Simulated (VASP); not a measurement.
Calculation: PBE GGA with spin-orbit coupling, VASP's PBE PAW potentials (set 64) (plane waves; VASP).

A VASP calculation is set up with these files.

File KPOINTS:
```
Automatic
0
G
  7 7 2
```

**POSCAR**
```
Pr
1
    3.8281490000     0.0000000000     0.0000000000
   -1.9140750000     3.3152750000     0.0000000000
    0.0000000000     0.0000000000    12.2701540000
Pr
4
Direct
  0.0000000000   0.0000000000   0.0000000000
  0.0000000000   0.0000000000   0.5000000000
  0.3333330000   0.6666670000   0.2500000000
  0.6666670000   0.3333330000   0.7500000000
```

INCAR:
```
SYSTEM = Pr
PREC = Accurate
ENCUT = 300
EDIFF = 1E-6
NELM = 100
ALGO = Normal
LREAL = .FALSE.
LASPH = .TRUE.
ISMEAR = -1
SIGMA = 0.05
GGA = PE
LMAXMIX = 6
LWAVE = .FALSE.
LCHARG = .FALSE.
ISIF = 2
LSORBIT = .TRUE.
LNONCOLLINEAR = .TRUE.
GGA_COMPAT = .FALSE.
LORBIT = 11
```

POTCAR, in this order: Pr (PBE.64 set). Program: vasp_ncl. The INCAR's line for the spin-polarised start is left out here.

Output of the run:

### OSZICAR
```
...
DAV:  12    -0.278253720325E+02    0.12362E+02   -0.26868E+01  4372   0.420E+01    0.326E+01
DAV:  13    -0.243279456291E+02    0.34974E+01   -0.77522E+00  5024   0.190E+01    0.295E+01
DAV:  14    -0.237406100612E+02    0.58734E+00   -0.18564E+00  4992   0.105E+01    0.250E+01
DAV:  15    -0.231570477607E+02    0.58356E+00   -0.13055E+00  4632   0.607E+00    0.211E+01
DAV:  16    -0.256754992902E+02   -0.25185E+01   -0.30857E+00  4436   0.127E+01    0.297E+01
DAV:  17    -0.279585131939E+02   -0.22830E+01   -0.22575E+00  4952   0.861E+00    0.346E+01
DAV:  18    -0.254953539598E+02    0.24632E+01   -0.15299E+00  4382   0.868E+00    0.353E+01
DAV:  19    -0.225519315265E+02    0.29434E+01   -0.32590E+00  4480   0.899E+00    0.139E+01
DAV:  20    -0.227437723043E+02   -0.19184E+00   -0.26019E+00  5000   0.823E+00    0.136E+01
DAV:  21    -0.227954769046E+02   -0.51705E-01   -0.10953E+00  4836   0.727E+00    0.593E+00
DAV:  22    -0.229182709212E+02   -0.12279E+00   -0.61936E-01  4808   0.381E+00    0.566E+00
DAV:  23    -0.229352325961E+02   -0.16962E-01   -0.26547E-01  4704   0.338E+00    0.504E+00
DAV:  24    -0.230169704828E+02   -0.81738E-01   -0.47772E-01  4600   0.384E+00    0.100E+01
DAV:  25    -0.231315095006E+02   -0.11454E+00   -0.16227E-01  4766   0.250E+00    0.117E+01
DAV:  26    -0.230858126024E+02    0.45697E-01   -0.17732E-01  4688   0.302E+00    0.760E+00
DAV:  27    -0.231137322795E+02   -0.27920E-01   -0.80873E-02  4962   0.178E+00    0.594E+00
DAV:  28    -0.231259387473E+02   -0.12206E-01   -0.51464E-02  4984   0.166E+00    0.393E+00
DAV:  29    -0.231364484820E+02   -0.10510E-01   -0.40439E-02  4966   0.154E+00    0.334E+00
DAV:  30    -0.231519470776E+02   -0.15499E-01   -0.25024E-02  5032   0.112E+00    0.392E+00
DAV:  31    -0.231527675054E+02   -0.82043E-03   -0.13184E-02  4936   0.854E-01    0.278E+00
DAV:  32    -0.231550202374E+02   -0.22527E-02   -0.22945E-02  5024   0.106E+00    0.218E+00
DAV:  33    -0.231587662229E+02   -0.37460E-02   -0.15564E-02  4992   0.936E-01    0.221E+00
DAV:  34    -0.231612666952E+02   -0.25005E-02   -0.40503E-03  4992   0.431E-01    0.230E+00
DAV:  35    -0.231645320138E+02   -0.32653E-02   -0.71472E-03  4848   0.479E-01    0.212E+00
DAV:  36    -0.231630084555E+02    0.15236E-02   -0.22663E-02  4832   0.111E+00    0.116E+00
DAV:  37    -0.231633882602E+02   -0.37980E-03   -0.59699E-03  4968   0.582E-01    0.478E-01
DAV:  38    -0.231639573699E+02   -0.56911E-03   -0.37258E-03  5040   0.552E-01    0.368E-01
DAV:  39    -0.231641873201E+02   -0.22995E-03   -0.24042E-03  5040   0.517E-01    0.375E-01
DAV:  40    -0.231645285109E+02   -0.34119E-03   -0.11807E-03  4992   0.213E-01    0.410E-01
DAV:  41    -0.231646109767E+02   -0.82466E-04   -0.64005E-04  5032   0.145E-01    0.284E-01
DAV:  42    -0.231640815176E+02    0.52946E-03   -0.18643E-04  4480   0.117E-01    0.289E-01
DAV:  43    -0.231649478839E+02   -0.86637E-03   -0.94985E-04  4280   0.172E-01    0.168E-01
DAV:  44    -0.231655898036E+02   -0.64192E-03   -0.32533E-03  4384   0.265E-01    0.242E-01
DAV:  45    -0.231659952990E+02   -0.40550E-03   -0.14386E-03  4896   0.177E-01    0.249E-01
DAV:  46    -0.231661049355E+02   -0.10964E-03   -0.52148E-04  4784   0.122E-01    0.244E-01
DAV:  47    -0.231654996129E+02    0.60532E-03   -0.16704E-04  4536   0.117E-01    0.183E-01
DAV:  48    -0.231661027980E+02   -0.60319E-03   -0.40478E-04  4712   0.115E-01    0.161E-01
DAV:  49    -0.231660851791E+02    0.17619E-04   -0.91714E-05  4576   0.551E-02    0.169E-01
DAV:  50    -0.231661962083E+02   -0.11103E-03   -0.13986E-04  4528   0.445E-02    0.184E-01
DAV:  51    -0.231651975571E+02    0.99865E-03   -0.51580E-04  4368   0.141E-01    0.153E-01
DAV:  52    -0.231640423880E+02    0.11552E-02   -0.14860E-03  4448   0.153E-01    0.156E-01
DAV:  53    -0.231636019841E+02    0.44040E-03   -0.13317E-03  4448   0.131E-01    0.164E-01
DAV:  54    -0.231646405385E+02   -0.10386E-02   -0.26212E-04  4152   0.102E-01    0.149E-01
DAV:  55    -0.231657064127E+02   -0.10659E-02   -0.79076E-04  4120   0.161E-01    0.980E-02
DAV:  56    -0.231662530300E+02   -0.54662E-03   -0.52047E-03  4080   0.287E-01    0.143E-01
DAV:  57    -0.231670405651E+02   -0.78754E-03   -0.22156E-03  4896   0.191E-01    0.119E-01
DAV:  58    -0.231673158960E+02   -0.27533E-03   -0.95999E-04  4768   0.130E-01    0.932E-02
DAV:  59    -0.231674150297E+02   -0.99134E-04   -0.55375E-04  4280   0.867E-02    0.983E-02
DAV:  60    -0.231670538778E+02    0.36115E-03   -0.13566E-04  4224   0.813E-02    0.100E-01
DAV:  61    -0.231674164709E+02   -0.36259E-03   -0.30089E-04  4536   0.642E-02    0.995E-02
DAV:  62    -0.231679395393E+02   -0.52307E-03   -0.73593E-04  4240   0.106E-01    0.103E-01
DAV:  63    -0.231678716611E+02    0.67878E-04   -0.15113E-04  4696   0.664E-02    0.100E-01
DAV:  64    -0.231672092770E+02    0.66238E-03   -0.12305E-04  4304   0.826E-02    0.109E-01
DAV:  65    -0.231673225003E+02   -0.11322E-03   -0.15341E-05  3032   0.249E-02    0.107E-01
DAV:  66    -0.231673769183E+02   -0.54418E-04   -0.29080E-06  2624   0.132E-02    0.106E-01
DAV:  67    -0.231674247665E+02   -0.47848E-04   -0.93870E-07  2376   0.138E-02    0.105E-01
DAV:  68    -0.231677259939E+02   -0.30123E-03   -0.85032E-05  4208   0.430E-02    0.104E-01
DAV:  69    -0.231680532058E+02   -0.32721E-03   -0.22026E-04  4336   0.592E-02    0.104E-01
DAV:  70    -0.231680820020E+02   -0.28796E-04   -0.76523E-05  3760   0.397E-02    0.104E-01
DAV:  71    -0.231676923802E+02    0.38962E-03   -0.28980E-05  3928   0.472E-02    0.108E-01
DAV:  72    -0.231682420698E+02   -0.54969E-03   -0.18393E-04  4352   0.702E-02    0.105E-01
DAV:  73    -0.231680382303E+02    0.20384E-03   -0.14756E-05  3168   0.339E-02    0.105E-01
DAV:  74    -0.231679837699E+02    0.54460E-04   -0.61296E-06  3152   0.141E-02    0.107E-01
DAV:  75    -0.231678641375E+02    0.11963E-03   -0.46189E-06  2856   0.176E-02    0.109E-01
DAV:  76    -0.231677727408E+02    0.91397E-04   -0.12903E-05  2888   0.234E-02    0.110E-01
DAV:  77    -0.231677429173E+02    0.29824E-04   -0.96079E-06  3176   0.191E-02    0.111E-01
DAV:  78    -0.231677934810E+02   -0.50564E-04   -0.26926E-06  2672   0.144E-02    0.110E-01
DAV:  79    -0.231678232776E+02   -0.29797E-04   -0.67543E-07  2096   0.870E-03    0.109E-01
DAV:  80    -0.231677712660E+02    0.52012E-04   -0.33748E-06  2184   0.115E-02    0.109E-01
DAV:  81    -0.231663866282E+02    0.13846E-02   -0.97643E-04  4288   0.141E-01    0.125E-01
DAV:  82    -0.231675069297E+02   -0.11203E-02   -0.96133E-05  4320   0.868E-02    0.102E-01
DAV:  83    -0.231685983896E+02   -0.10915E-02   -0.15455E-03  4248   0.165E-01    0.109E-01
DAV:  84    -0.231688359211E+02   -0.23753E-03   -0.54265E-04  4920   0.103E-01    0.107E-01
DAV:  85    -0.231686771756E+02    0.15875E-03   -0.11918E-04  4736   0.635E-02    0.106E-01
DAV:  86    -0.231693176851E+02   -0.64051E-03   -0.85039E-04  4632   0.116E-01    0.114E-01
DAV:  87    -0.231683182549E+02    0.99943E-03   -0.21953E-04  4354   0.116E-01    0.118E-01
DAV:  88    -0.231679508272E+02    0.36743E-03   -0.20216E-04  4872   0.568E-02    0.119E-01
DAV:  89    -0.231685466287E+02   -0.59580E-03   -0.58945E-05  4224   0.673E-02    0.112E-01
DAV:  90    -0.231684635636E+02    0.83065E-04   -0.12818E-05  3048   0.194E-02    0.118E-01
DAV:  91    -0.231682320456E+02    0.23152E-03   -0.28748E-05  3864   0.315E-02    0.120E-01
DAV:  92    -0.231686247550E+02   -0.39271E-03   -0.46622E-05  4000   0.416E-02    0.116E-01
DAV:  93    -0.231686393805E+02   -0.14625E-04   -0.14590E-05  2856   0.178E-02    0.117E-01
DAV:  94    -0.231686139225E+02    0.25458E-04   -0.68327E-06  2752   0.144E-02    0.119E-01
DAV:  95    -0.231685932003E+02    0.20722E-04   -0.32079E-06  2584   0.124E-02    0.122E-01
DAV:  96    -0.231690456683E+02   -0.45247E-03   -0.18320E-04  4560   0.592E-02    0.132E-01
DAV:  97    -0.231688260310E+02    0.21964E-03   -0.13546E-05  3576   0.342E-02    0.125E-01
DAV:  98    -0.231686836847E+02    0.14235E-03   -0.39207E-06  3168   0.189E-02    0.125E-01
DAV:  99    -0.231686652203E+02    0.18464E-04   -0.87179E-07  2330   0.991E-03    0.125E-01
DAV: 100    -0.231682795659E+02    0.38565E-03   -0.92671E-05  4254   0.450E-02
   1 F= -.23168280E+02 E0= -.23059286E+02  d E =-.217986E+00  mag=    -0.0000    -0.0000    10.9715
```

File OUTCAR:
```
------------------------ aborting loop EDIFF was not reached (unconverged)  ----------------------------
  FORCE on cell =-STRESS in cart. coord.  units (eV):
  Direction    XX          YY          ZZ          XY          YZ          ZX
  --------------------------------------------------------------------------------------
  Total       -3.7061360     -3.7061376     -3.1432436     -0.0003102      0.0000000     -0.0000000
  in kB      -38.1305904    -38.1306069    -32.3392702     -0.0031916      0.0000000     -0.0000000
  external PRESSURE =     -36.2001558 kB  Pullay stress =       0.0000000 kB
  volume of cell :      155.73
      direct lattice vectors                 reciprocal lattice vectors
     3.828149000  0.000000000  0.000000000     0.261222852  0.150817091  0.000000000
    -1.914075000  3.315275000  0.000000000     0.000000000  0.301634103  0.000000000
     0.000000000  0.000000000 12.270154000     0.000000000  0.000000000  0.081498570
 POSITION                                       TOTAL-FORCE (eV/Angst)
 -----------------------------------------------------------------------------------
      0.00000      0.00000      0.00000        -0.000000     -0.000000      0.000000
      0.00000      0.00000      6.13508        -0.000000     -0.000000      0.000000
     -0.00000      2.21018      3.06754        -0.000000      0.000000     -0.000000
      1.91408      1.10509      9.20262         0.000000     -0.000000      0.000000
 -----------------------------------------------------------------------------------
    total drift:                               -0.000000      0.000000      0.000000
  FREE ENERGIE OF THE ION-ELECTRON SYSTEM (eV)
  ---------------------------------------------------
  free  energy   TOTEN  =       -23.1682795659 eV

  energy  without entropy=      -22.9502933331  energy(sigma->0) =      -23.05928645

 total charge

# of ion       s       p       d       f       tot
--------------------------------------------------
    1        1.982   5.320   0.512   2.199  10.012
    2        1.982   5.320   0.512   2.199  10.012
    3        1.984   5.321   0.508   2.198  10.011
    4        1.984   5.321   0.508   2.198  10.011
--------------------------------------------------
tot          7.931  21.281   2.040   8.794  40.046

 magnetization (x)

# of ion       s       p       d       f       tot
--------------------------------------------------
    1        0.000   0.000   0.000   0.000   0.000
    2       -0.000   0.000  -0.000  -0.000  -0.000
    3        0.000   0.000   0.000   0.000   0.000
    4       -0.000   0.000  -0.000   0.000   0.000
--------------------------------------------------
tot         -0.000   0.000  -0.000   0.000   0.000

 magnetization (y)

# of ion       s       p       d       f       tot
--------------------------------------------------
    1        0.000   0.000  -0.000   0.000   0.000
    2        0.000   0.000   0.000   0.000   0.000
    3        0.000  -0.000   0.000   0.000   0.000
    4        0.000  -0.000   0.000   0.000  -0.000
--------------------------------------------------
tot          0.000  -0.000   0.000   0.000   0.000

 magnetization (z)

# of ion       s       p       d       f       tot
--------------------------------------------------
    1       -0.012  -0.030   0.127   2.127   2.212
    2       -0.012  -0.030   0.127   2.127   2.212
    3       -0.013  -0.027   0.119   2.130   2.208
    4       -0.013  -0.027   0.119   2.130   2.208
--------------------------------------------------
tot         -0.051  -0.115   0.492   8.514   8.840

 Ion:    1  E_soc:     -0.7720129

 Ion:    2  E_soc:     -0.7720129

 Ion:    3  E_soc:     -0.7814179

 Ion:    4  E_soc:     -0.7814179
```
(Selected blocks of OUTCAR.)

**stdout**
```
...
DAV:  81    -0.231663866282E+02    0.13846E-02   -0.97643E-04  4288   0.141E-01    0.125E-01
DAV:  82    -0.231675069297E+02   -0.11203E-02   -0.96133E-05  4320   0.868E-02    0.102E-01
DAV:  83    -0.231685983896E+02   -0.10915E-02   -0.15455E-03  4248   0.165E-01    0.109E-01
DAV:  84    -0.231688359211E+02   -0.23753E-03   -0.54265E-04  4920   0.103E-01    0.107E-01
DAV:  85    -0.231686771756E+02    0.15875E-03   -0.11918E-04  4736   0.635E-02    0.106E-01
DAV:  86    -0.231693176851E+02   -0.64051E-03   -0.85039E-04  4632   0.116E-01    0.114E-01
DAV:  87    -0.231683182549E+02    0.99943E-03   -0.21953E-04  4354   0.116E-01    0.118E-01
DAV:  88    -0.231679508272E+02    0.36743E-03   -0.20216E-04  4872   0.568E-02    0.119E-01
DAV:  89    -0.231685466287E+02   -0.59580E-03   -0.58945E-05  4224   0.673E-02    0.112E-01
DAV:  90    -0.231684635636E+02    0.83065E-04   -0.12818E-05  3048   0.194E-02    0.118E-01
DAV:  91    -0.231682320456E+02    0.23152E-03   -0.28748E-05  3864   0.315E-02    0.120E-01
DAV:  92    -0.231686247550E+02   -0.39271E-03   -0.46622E-05  4000   0.416E-02    0.116E-01
DAV:  93    -0.231686393805E+02   -0.14625E-04   -0.14590E-05  2856   0.178E-02    0.117E-01
DAV:  94    -0.231686139225E+02    0.25458E-04   -0.68327E-06  2752   0.144E-02    0.119E-01
DAV:  95    -0.231685932003E+02    0.20722E-04   -0.32079E-06  2584   0.124E-02    0.122E-01
DAV:  96    -0.231690456683E+02   -0.45247E-03   -0.18320E-04  4560   0.592E-02    0.132E-01
DAV:  97    -0.231688260310E+02    0.21964E-03   -0.13546E-05  3576   0.342E-02    0.125E-01
DAV:  98    -0.231686836847E+02    0.14235E-03   -0.39207E-06  3168   0.189E-02    0.125E-01
DAV:  99    -0.231686652203E+02    0.18464E-04   -0.87179E-07  2330   0.991E-03    0.125E-01
DAV: 100    -0.231682795659E+02    0.38565E-03   -0.92671E-05  4254   0.450E-02

 -----------------------------------------------------------------------------
|                                                                             |
|           W    W    AA    RRRRR   N    N  II  N    N   GGGG   !!!           |
|           W    W   A  A   R    R  NN   N  II  NN   N  G    G  !!!           |
|           W    W  A    A  R    R  N N  N  II  N N  N  G       !!!           |
|           W WW W  AAAAAA  RRRRR   N  N N  II  N  N N  G  GGG   !            |
|           WW  WW  A    A  R   R   N   NN  II  N   NN  G    G                |
|           W    W  A    A  R    R  N    N  II  N    N   GGGG   !!!           |
|                                                                             |
|     The electronic self-consistency was not achieved in the given           |
|     number of steps (NELM). The forces and other quantities evaluated       |
|     might not be reliable so examine the results carefully. If you find     |
|     spurious results, we suggest increasing NELM, if you were close to      |
|     convergence or switching to a different ALGO or adjusting the           |
|     density mixing parameters otherwise.                                    |
|                                                                             |
 -----------------------------------------------------------------------------

   1 F= -.23168280E+02 E0= -.23059286E+02  d E =-.217986E+00  mag=    -0.0000    -0.0000    10.9715
```

Convergence was not reached.

At this cut-off the stress carries a Pulay error, which pulls relaxed volumes low. The run starts ferromagnetic, with 2 μB on each atom along z.

The structure is double-hcp Pr from a computed database's entry, with the cell scaled: it is larger than that of real Pr, and the negative pressure shows that it is stretched. How it stands against other phases isn't given here. The cell was not relaxed at this level. The run is one of a series of settings (GGA_COMPAT = .FALSE., ISPIN removed, LNONCOLLINEAR = .TRUE., LSORBIT = .TRUE., another spin-polarised start, program vasp_ncl against the base run), some of them coarse on purpose.
